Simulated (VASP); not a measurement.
# Sr3Ca (Pm-3m) in VASP: relaxation of cell and atoms with r2SCAN

Aim: the relaxation of cell and atoms of Sr3Ca with r2SCAN.

All numbers are computed with VASP 6.6.1; they aren't measurements. Logs are shortened: lines on timing, memory, paths and dates and some standing lists are left out, and cuts for length are marked.

## 1. The cell of the first run

Symmetry: Pm-3m, No. 221, cubic system. Conventional cell: a = 5.957 Å, b = 5.957 Å, c = 5.957 Å, α = 90.00°, β = 90.00°, γ = 90.00°. Within 5.5 Å of Ca (site symmetry m-3m) lie 12 Sr at 4.21 Å. Within 5.5 Å of Sr (site symmetry 4/mmm) lie 4 Ca at 4.21 Å and 8 Sr at 4.21 Å.

## 2. Relaxation of cell and atoms, r2SCAN

The input, POSCAR:

```
Sr3Ca
1.0
    5.9575000000      0.0000000000      0.0000000000
    0.0000000000      5.9575000000      0.0000000000
    0.0000000000      0.0000000000      5.9575000000
Ca Sr
1 3
Direct
    0.0000000000      0.0000000000      0.0000000000
    0.0000000000      0.5000000000      0.5000000000
    0.5000000000      0.0000000000      0.5000000000
    0.5000000000      0.5000000000      0.0000000000
```

The input, INCAR.step1:

```
PREC = Accurate
ENCUT = 600
ISMEAR = 0
SIGMA = 0.1
LREAL = F
LASPH = T
NELM = 60
GGA = PE
ALGO = Normal
EDIFF = 1E-4
LWAVE = T
LCHARG = F
```

The input, INCAR.step2:

```
PREC = Accurate
ENCUT = 600
EDIFF = 1E-6
ISMEAR = 0
SIGMA = 0.1
LREAL = F
LASPH = T
NELM = 60
ALGO = Normal
ISIF = 3
LWAVE = F
LCHARG = F
METAGGA = R2SCAN
LMIXTAU = T
IBRION = 2
NSW = 80
EDIFFG = -0.02
ISTART = 1
```

The input, KPOINTS:

```
regular mesh
0
Gamma
  4 4 4
```

Potentials or basis: VASP PAW PBE potentials, release 64 (Ca_sv, Sr_sv).

Command:

```console
cat potpaw_PBE.64/Ca_sv/POTCAR potpaw_PBE.64/Sr_sv/POTCAR > POTCAR
cp INCAR.step1 INCAR
mpirun -np 1 vasp_std > vasp.out
cp INCAR.step2 INCAR
mpirun -np 1 vasp_std > vasp.out
```

OUTCAR:

```text
PREC = Accurate
   ENCUT = 600
   EDIFF = 1E-6
   ISMEAR = 0
   LREAL = F
   LASPH = T
   NELM = 60
   ISIF = 3
   METAGGA = R2SCAN
   IBRION = 2
   NSW = 80
   EDIFFG = -0.02
   ISTART = 1

 ion  position               nearest neighbor table
   1  0.000  0.000  0.000-
   2  0.000  0.500  0.500-   3 4.21   4 4.21   4 4.21   3 4.21   3 4.21   4 4.21   4 4.21   3 4.21

   3  0.500  0.000  0.500-   2 4.21   4 4.21   4 4.21   2 4.21   4 4.21   4 4.21   2 4.21   2 4.21

   4  0.500  0.500  0.000-   2 4.21   3 4.21   2 4.21   3 4.21   3 4.21   3 4.21   2 4.21   2 4.21

  LATTYP: Found a simple cubic cell.
 ALAT       =     5.9575000000

  Lattice vectors:

 A1 = (   5.9575000000,   0.0000000000,   0.0000000000)
 A2 = (   0.0000000000,   5.9575000000,   0.0000000000)
 A3 = (   0.0000000000,   0.0000000000,   5.9575000000)

Analysis of symmetry for initial positions (statically):
=====================================================================
 Subroutine PRICEL returns:
 Original cell was already a primitive cell.

 Routine SETGRP: Setting up the symmetry group for a
 simple cubic supercell.

 Subroutine GETGRP returns: Found 48 space group operations
 (whereof 48 operations were pure point group operations)
 out of a pool of 48 trial point group operations.

The static configuration has the point symmetry O_h .

Analysis of symmetry for dynamics (positions and initial velocities):
=====================================================================
 Subroutine PRICEL returns:
 Original cell was already a primitive cell.

 Routine SETGRP: Setting up the symmetry group for a
 simple cubic supercell.

 Subroutine GETGRP returns: Found 48 space group operations
 (whereof 48 operations were pure point group operations)
 out of a pool of 48 trial point group operations.

The dynamic configuration has the point symmetry O_h .

 Subroutine INISYM returns: Found 48 space group operations
 (whereof 48 operations are pure point group operations),
 and found     1 'primitive' translations

----------------------------------------------------------------------------------------

                                     Primitive cell

  volume of cell :     211.4424

  direct lattice vectors                    reciprocal lattice vectors
     5.957500000  0.000000000  0.000000000     0.167855644  0.000000000  0.000000000
     0.000000000  5.957500000  0.000000000     0.000000000  0.167855644  0.000000000
     0.000000000  0.000000000  5.957500000     0.000000000  0.000000000  0.167855644

  length of vectors
     5.957500000  5.957500000  5.957500000     0.167855644  0.167855644  0.167855644

  position of ions in fractional coordinates (direct lattice)
     0.000000000  0.000000000  0.000000000
     0.000000000  0.500000000  0.500000000
     0.500000000  0.000000000  0.500000000
     0.500000000  0.500000000  0.000000000

  ion indices of the primitive-cell ions
   primitive index   ion index
                 1           1
                 2           2
                 3           3
                 4           4

----------------------------------------------------------------------------------------

 KPOINTS: regular mesh

Automatic generation of k-mesh.
 Grid dimensions read from file:
 generate k-points for:    4    4    4

 Generating k-lattice:

  Cartesian coordinates                     Fractional coordinates (reciprocal lattice)
     0.041963911  0.000000000  0.000000000     0.250000000  0.000000000  0.000000000
     0.000000000  0.041963911  0.000000000     0.000000000  0.250000000  0.000000000
     0.000000000  0.000000000  0.041963911     0.000000000  0.000000000  0.250000000

  Length of vectors
     0.041963911  0.041963911  0.041963911

  Shift w.r.t. Gamma in fractional coordinates (k-lattice)
     0.000000000  0.000000000  0.000000000

 Subroutine IBZKPT returns following result:
 ===========================================

 Found     10 irreducible k-points:

 Following reciprocal coordinates:
            Coordinates               Weight
  0.000000  0.000000  0.000000      1.000000
  0.250000  0.000000  0.000000      6.000000
  0.500000  0.000000  0.000000      3.000000
  0.250000  0.250000  0.000000     12.000000
  0.500000  0.250000  0.000000     12.000000
  0.500000  0.500000  0.000000      3.000000
  0.250000  0.250000  0.250000      8.000000
  0.500000  0.250000  0.250000     12.000000
  0.500000  0.500000  0.250000      6.000000
  0.500000  0.500000  0.500000      1.000000
   k-points           NKPTS =     10   k-points in BZ     NKDIM =     10   number of bands    NBANDS=     24
   number of dos      NEDOS =    301   number of ions     NIONS =      4
   total plane-waves  NPLWV = 110592
   dimension x,y,z NGX =    48 NGY =   48 NGZ =   48
   dimension x,y,z NGXF=    96 NGYF=   96 NGZF=   96
   ions per type =               1   3
   NGX,Y,Z   is equivalent  to a cutoff of  13.39, 13.39, 13.39 a.u.
   NGXF,Y,Z  is equivalent  to a cutoff of  26.79, 26.79, 26.79 a.u.
 SYSTEM =  unknown system
   PREC   = accura    normal or accurate (medium, high low for compatibility)
   ISTART =      1    job   : 0-new  1-cont  2-samecut
   ICHARG =      0    charge: 1-file 2-atom 10-const
   ISPIN  =      1    spin polarized calculation?
   LNONCOLLINEAR =      F non collinear calculations
   LSORBIT =      F    spin-orbit coupling
   LASPH  =      T    aspherical Exc in radial PAW
   ENCUT  =  600.0 eV  44.10 Ry    6.64 a.u.  11.90 11.90 11.90*2*pi/ulx,y,z
   NELM   =     60;   NELMIN=  2; NELMDL=  0     # of ELM steps
   EDIFF  = 0.1E-05   stopping-criterion for ELM
   LREAL  =      F    real-space projection
   EDIFFG = -.2E-01   stopping-criterion for IOM
   NSW    =     80    number of steps for IOM
   IBRION =      2    ionic relax: 0-MD 1-quasi-New 2-CG
   NFREE  =      1    steps in history (QN), initial steepest desc. (CG)
   ISIF   =      3    stress and relaxation
   ISYM   =      2    0-nonsym 1-usesym 2-fastsym
   POTIM  = 0.5000    time-step for ionic-motion
   TEBEG  =    0.0;   TEEND  =   0.0 temperature during run
   PSTRESS=    0.0 pullay stress
   NELECT =      40.0000    total number of electrons
   NUPDOWN=      -1.0000    fix difference up-down
   EMIN   =  10.00;   EMAX   =-10.00  energy-range for DOS
   EFERMI =   0.00;   METHOD = LEGACY
   ISMEAR =     0;   SIGMA  =   0.10  broadening in eV -4-tet -1-fermi 0-gaus
   EFERMI_NEDOS =   21; number of points for ismear=-14 and -15
   IALGO  =     38    algorithm
   IMIX   =      4    mixing-type and parameters
     AMIX     =   0.40;   BMIX     =  1.00
     AMIX_MAG =   1.60;   BMIX_MAG =  1.00
  volume/ion in A,a.u.               =      52.86       356.72
  Fermi-wavevector in a.u.,A,eV,Ry     =   0.939790  1.775945 12.016735  0.883205
  Thomas-Fermi vector in A             =   2.067137
   LORBIT       =      0    0 simple, 1 ext, 2 COOP (PROOUT), +10 PAW based schemes
   METAGGA = R2SCAN    functional components
   LHFCALC =     F    Hartree Fock is set to
   AEXX    =    0.0000 exact exchange contribution
   IVDW    =     0    specifies the selected vdW correction
   LEPSILON=     F    determine dielectric tensor
   LRPA    =     F    only Hartree local field effects (RPA)
 conjugate gradient relaxation of ions
 non-spin polarized calculation
 Gauss-broadening in eV      SIGMA  =   0.10
  energy-cutoff  :      600.00
  volume of cell :      211.44
 maximum number of plane-waves:      7120
 NGX is ok and might be reduce to    48
   NGX = 23   NGY = 23   NGZ = 23

--------------------------------------- Ionic step        1  -------------------------------------------

 number of electron      40.0000002 magnetization

 Free energy of the ion-electron system (eV)
  ---------------------------------------------------
  ext. energy  EPLUGINS =         0.00000000
  ---------------------------------------------------
  free energy    TOTEN  =       -52.31423703 eV

  energy without entropy =      -52.27752265  energy(sigma->0) =      -52.29587984

------------------------ aborting loop because EDIFF is reached ----------------------------------------

  FORCE on cell =-STRESS in cart. coord.  units (eV):
  Direction    XX          YY          ZZ          XY          YZ          ZX
  --------------------------------------------------------------------------------------
  -------------------------------------------------------------------------------------
  Total        0.2397893      0.2397893      0.2397893      0.0000000      0.0000000      0.0000000
  in kB        1.8169716      1.8169716      1.8169716      0.0000000      0.0000000      0.0000000
  external PRESSURE =       1.8169716 kB  Pullay stress =       0.0000000 kB

 VOLUME and BASIS-vectors are now :
 -----------------------------------------------------------------------------
  energy-cutoff  :      600.00
  volume of cell :      211.44
      direct lattice vectors                 reciprocal lattice vectors
     5.957500000  0.000000000  0.000000000     0.167855644  0.000000000  0.000000000
     0.000000000  5.957500000  0.000000000     0.000000000  0.167855644  0.000000000
     0.000000000  0.000000000  5.957500000     0.000000000  0.000000000  0.167855644
[... 39 lines left out ...]
 POSITION                                       TOTAL-FORCE (eV/Angst)
 -----------------------------------------------------------------------------------
      0.00000      0.00000      0.00000        -0.000000     -0.000000      0.000000
      0.00000      2.98736      2.98736         0.000000      0.000000      0.000000
      2.98736     -0.00000      2.98736         0.000000      0.000000      0.000000
      2.98736      2.98736      0.00000        -0.000000     -0.000000      0.000000
 -----------------------------------------------------------------------------------
    total drift:                                0.000000     -0.000000     -0.000000

  FREE ENERGIE OF THE ION-ELECTRON SYSTEM (eV)
  ---------------------------------------------------
  free  energy   TOTEN  =       -52.3156562701 eV

  energy  without entropy=      -52.2793684115  energy(sigma->0) =      -52.29751234

--------------------------------------- Ionic step        3  -------------------------------------------

 number of electron      39.9999999 magnetization

 Free energy of the ion-electron system (eV)
  ---------------------------------------------------
  ext. energy  EPLUGINS =         0.00000000
  ---------------------------------------------------
  free energy    TOTEN  =       -52.31588058 eV

  energy without entropy =      -52.27995248  energy(sigma->0) =      -52.29791653

 E-fermi :   1.4846     XC(G=0):  -7.7726

 val. band max:        1.4690073772   @ k =   0.5000   0.2500   0.2500
 cond. band min:       1.4852117649   @ k =   0.5000   0.2500   0.2500
 fundamental gap:      0.0162043877
 Fermi energy:         1.4845615761

 k-point     1 :       0.0000    0.0000    0.0000
  band No.  band energies     occupation
      1     -42.6809      2.00000
      2     -36.4363      2.00000
      3     -36.4195      2.00000
      4     -36.4195      2.00000
      5     -22.7653      2.00000
      6     -22.7653      2.00000
[... 16 lines left out ...]
     23       2.1339      0.00000
     24       2.4932      0.00000
[... 263 lines left out ...]
 POSITION                                       TOTAL-FORCE (eV/Angst)
 -----------------------------------------------------------------------------------
      0.00000      0.00000      0.00000        -0.000000     -0.000000      0.000000
      0.00000      2.99405      2.99405        -0.000000      0.000000      0.000000
      2.99405     -0.00000      2.99405         0.000000      0.000000      0.000000
      2.99405      2.99405      0.00000         0.000000     -0.000000      0.000000
 -----------------------------------------------------------------------------------
    total drift:                                0.000000     -0.000000     -0.000000

  FREE ENERGIE OF THE ION-ELECTRON SYSTEM (eV)
  ---------------------------------------------------
  free  energy   TOTEN  =       -52.3158805775 eV

  energy  without entropy=      -52.2799524843  energy(sigma->0) =      -52.29791653

 reached required accuracy - stopping structural energy minimisation
```

Run time: 15 min. Hardware: 1 thread of Oxide Virtual Turin-like, shared host; peak memory 0.36 GiB.

What came out:

```yaml
Free_energy: -52.3159 eV
Relaxed_volume: 53.68 Å³/atom
Relaxed_cell: a = 5.988 Å, b = 5.988 Å, c = 5.988 Å, α = 90.00°, β = 90.00°, γ = 90.00°
Space_group_after_relaxing_to_0.05_Å: Pm-3m (No. 221)
Energy_gained_by_relaxing: 0.4 meV/atom
Ionic_steps: 3
Pressure_after_relaxing: 0.0 GPa
Band_gap_on_the_k_mesh: zero (band 20 reaches 1.83 eV, above the bottom of band 21 at 1.38 eV)
```

The path:
```csv
step,energy change (eV),largest force (eV/Å),pressure (GPa),volume (Å³)
1,0.0000,0.0000,0.18,211.44
2,-0.0014,0.0000,0.08,213.28
3,-0.0016,0.0000,-0.02,214.72
```

Final structure:
```
Ca Sr
1.0
     5.98810    0.00000    0.00000
     0.00000    5.98810    0.00000
     0.00000    0.00000    5.98810
Ca Sr
1 3
Direct
  0.00000 0.00000 0.00000
  0.00000 0.50000 0.50000
  0.50000 0.00000 0.50000
  0.50000 0.50000 0.00000
```

Caveat: the PAW data sets were made with another functional, which shifts forces and pressure a little.
